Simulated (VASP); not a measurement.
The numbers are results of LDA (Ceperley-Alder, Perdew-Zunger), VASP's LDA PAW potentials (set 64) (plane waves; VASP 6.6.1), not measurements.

Input for VASP

### INCAR
```
ALGO  =  Normal
EDIFF  =  1E-7
ENCUT  =  400
ISIF  =  2
ISMEAR  =  -5
LASPH  =  .True.
LCHARG  =  .True.
LEFG  =  .True.
LMAXMIX  =  6
LORBIT  =  11
LREAL  =  .False.
LWAVE  =  .False.
NEDOS  =  601
NELM  =  100
PREC  =  Accurate
SYSTEM  =  HfTe2
```

POSCAR:
```
HfTe2
1
    3.8433430704    -0.0000000000     0.0000000000
   -1.9216715352     3.3284328922     0.0000000000
    0.0000000000     0.0000000000     6.4786000399
Hf Te
1 2
Direct
  0.0000000000   0.0000000000   0.0000000000
  0.3333330000   0.6666670000   0.2728846793
  0.6666670000   0.3333330000   0.7271153207
```

File KPOINTS:
```
K-points
0
gamma
10 10 6
```

POTCAR, in this order: Hf_pv Te (LDA.64 set). Program: vasp_std.

Question: What will the output report for the number of irreducible k-points (NKPTS), number of bands (NBANDS), largest plane-wave count, number of space-group operations, FFT grid (NGX, NGY, NGZ)?

Answer: 
```json
{
  "number of irreducible k-points (NKPTS)": "72",
  "number of bands (NBANDS)": "15",
  "largest_plane_wave_count": "1533",
  "number_of_space_group_operations": "12",
  "FFT grid (NGX, NGY, NGZ)": "28 × 28 × 42"
}
```

The structure comes from a computed database's HfTe2 entry (P-3m1); how it stands against other phases isn't given here. It was relaxed first, which changed the volume by -15 %.
